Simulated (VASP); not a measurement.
Consider the following.

```xyz
64
Lattice="10.9371 0.0000 0.0000 0.0000 10.9371 0.0000 0.0000 0.0000 10.9371" Properties=species:S:1:pos:R:3 pbc="T T T"
Si     5.4685     0.0000     0.0000
Si     6.8357     1.3671     1.3671
Si     8.2028     2.7343     0.0000
Si     9.5699     4.1014     1.3671
Si     8.2028     0.0000     2.7343
Si     9.5699     1.3671     4.1014
Si     0.0000     0.0000     0.0000
Si     1.3671     1.3671     1.3671
Si     2.7343     2.7343     0.0000
Si     4.1014     4.1014     1.3671
Si     5.4685     5.4685     0.0000
Si     6.8357     6.8357     1.3671
Si     8.2028     8.2028     0.0000
Si     9.5699     9.5699     1.3671
Si     2.7343     0.0000     2.7343
Si     4.1014     1.3671     4.1014
Si     5.4685     2.7343     2.7343
Si     6.8404     4.1485     4.1414
Si     8.2028     5.4685     2.7343
Si     9.5699     6.8357     4.1014
Si     5.4685     0.0000     5.4685
Si     6.8357     1.3671     6.8357
Si     8.2028     2.7343     5.4685
Si     9.5699     4.1014     6.8357
Si     8.2028     0.0000     8.2028
Si     9.5699     1.3671     9.5699
Si     0.0000     5.4685     0.0000
Si     1.3671     6.8357     1.3671
Si     2.7343     8.2028     0.0000
Si     4.1014     9.5699     1.3671
Si     0.0000     2.7343     2.7343
Si     1.3671     4.1014     4.1014
Si     2.7343     5.4685     2.7343
Si     4.1121     6.8549     4.1055
Si     5.4685     8.2028     2.7343
Si     6.8357     9.5699     4.1014
Si     0.0000     0.0000     5.4685
Si     1.3671     1.3671     6.8357
Si     2.7343     2.7343     5.4685
Si     4.1136     4.1486     6.8524
Si     6.8117     6.7944     6.8532
Si     8.2028     8.2028     5.4685
Si     9.5699     9.5699     6.8357
Si     2.7343     0.0000     8.2028
Si     4.1014     1.3671     9.5699
Si     5.4685     2.7343     8.2028
Si     6.8357     4.1014     9.5699
Si     8.2028     5.4685     8.2028
Si     9.5699     6.8357     9.5699
Si     0.0000     8.2028     2.7343
Si     1.3671     9.5699     4.1014
Si     0.0000     5.4685     5.4685
Si     1.3671     6.8357     6.8357
Si     2.7343     8.2028     5.4685
Si     4.1014     9.5699     6.8357
Si     0.0000     2.7343     8.2028
Si     1.3671     4.1014     9.5699
Si     2.7343     5.4685     8.2028
Si     4.1014     6.8357     9.5699
Si     5.4685     8.2028     8.2028
Si     6.8357     9.5699     9.5699
Si     0.0000     8.2028     8.2028
Si     1.3671     9.5699     9.5699
Co     5.4632     5.4408     5.5074
```
Cell charge -2.
Starting moments (μB, in the order of the record's atoms Si Si Si Si Si Si Si Si Si Si Si Si Si Si Si Si Si Si Si Si Si Si Si Si Si Si Si Si Si Si Si Si Si Si Si Si Si Si Si Si Si Si Si Si Si Si Si Si Si Si Si Si Si Si Si Si Si Si Si Si): 0.0 0.0 0.0 0.0 0.0 0.0 0.0 0.0 0.0 0.0 0.0 0.0 0.0 0.0 0.0 0.0 0.0 0.0 0.0 0.0 0.0 0.0 0.0 0.0 0.0 0.0 0.0 0.0 0.0 0.0 0.0 0.0 0.0 0.0 0.0 0.0 0.0 0.0 0.0 0.0 0.0 0.0 0.0 0.0 0.0 0.0 0.0 0.0 0.0 0.0 0.0 0.0 0.0 0.0 0.0 0.0 0.0 0.0 0.0 0.0; on the Co atom: 3.0.

Method: PBE GGA, VASP's PBE PAW potentials (set 64) (plane waves; VASP). Settings: PREC = Normal, LREAL = Auto, ISYM = 0, NELECT = 263.0, EDIFF = 1E-5, 400 eV cut-off, 1×1×1 Γ-centred mesh, Gaussian smearing of 0.050 eV, potentials Si Co.

The cell is charged, with a uniform compensating background. The supercell is sampled at Γ alone, which is coarse: total energies, pressure and levels can be off, energies of defects by several tenths of an eV.

### Question
The ions are relaxed. What does this cell relax into?

### Answer

```xyz
64
Lattice="10.9371 0.0000 0.0000 0.0000 10.9371 0.0000 0.0000 0.0000 10.9371" Properties=species:S:1:pos:R:3 pbc="T T T"
Si     5.4648     0.0005     0.0029
Si     6.8434     1.3760     1.3798
Si     8.2047     2.7342    10.9335
Si     9.5651     4.0925     1.3747
Si     8.2038    10.9310     2.7387
Si     9.5635     1.3753     4.0954
Si    10.9337    10.9338    10.9361
Si     1.3713     1.3696     1.3715
Si     2.7371     2.7352     0.0061
Si     4.1016     4.1015     1.3803
Si     5.4666     5.4666     0.0009
Si     6.8366     6.8359     1.3783
Si     8.2029     8.2034     0.0038
Si     9.5654     9.5665     1.3718
Si     2.7386     0.0075     2.7389
Si     4.1044     1.3845     4.1043
Si     5.4852     2.7676     2.7647
Si     6.7763     4.1885     4.1747
Si     8.1866     5.4533     2.7540
Si     9.5603     6.8358     4.1012
Si     5.4669    10.9368     5.4681
Si     6.8345     1.3823     6.8345
Si     8.1809     2.7622     5.4518
Si     9.5611     4.0999     6.8366
Si     8.2016     0.0052     8.2015
Si     9.5671     1.3688     9.5664
Si    10.9340     5.4657     0.0037
Si     1.3745     6.8437     1.3766
Si     2.7360     8.2057    10.9341
Si     4.0948     9.5665     1.3762
Si     0.0055     2.7358     2.7368
Si     1.3813     4.1023     4.1018
Si     2.7598     5.4838     2.7584
Si     4.1729     6.7713     4.1680
Si     5.4520     8.1828     2.7552
Si     6.8349     9.5577     4.1024
Si    10.9330    10.9360     5.4683
Si     1.3770     1.3750     6.8418
Si     2.7634     2.7654     5.4863
Si     4.1657     4.1794     6.7897
Si     6.7638     6.7513     6.7694
Si     8.1746     8.1722     5.4837
Si     9.5596     9.5623     6.8432
Si     2.7378    10.9317     8.2031
Si     4.0956     1.3737     9.5654
Si     5.4509     2.7583     8.1843
Si     6.8364     4.0989     9.5621
Si     8.1841     5.4781     8.1844
Si     9.5653     6.8443     9.5650
Si    10.9319     8.2055     2.7376
Si     1.3752     9.5664     4.0965
Si    10.9366     5.4668     5.4676
Si     1.3782     6.8366     6.8361
Si     2.7587     8.1809     5.4524
Si     4.1014     9.5587     6.8353
Si    10.9326     2.7352     8.2037
Si     1.3711     4.0937     9.5698
Si     2.7486     5.4549     8.1919
Si     4.0989     6.8364     9.5630
Si     5.4792     8.1767     8.1796
Si     6.8429     9.5650     9.5636
Si     0.0029     8.2042     8.2018
Si     1.3710     9.5673     9.5657
Co     5.4530     5.4629     5.4715
```
Cell charge -2. The cell ends with 2.95 μB, on the first 30 sites 0.03 0.01 0.00 0.01 0.00 0.01 0.01 0.01 0.00 0.00 0.01 0.00 0.00 0.00 0.00 0.00 0.00 0.04 0.01 0.00 0.01 0.00 0.01 0.00 0.00 0.00 0.03 0.01 0.00 0.01 μB.

### Question
How much energy does the relaxation gain?

### Answer
The energy (σ→0) changes by -3.4 meV/atom, in 10 ionic steps.

The cell is a supercell with a defect, built from Si (diamond): Co_Si, charge -2.
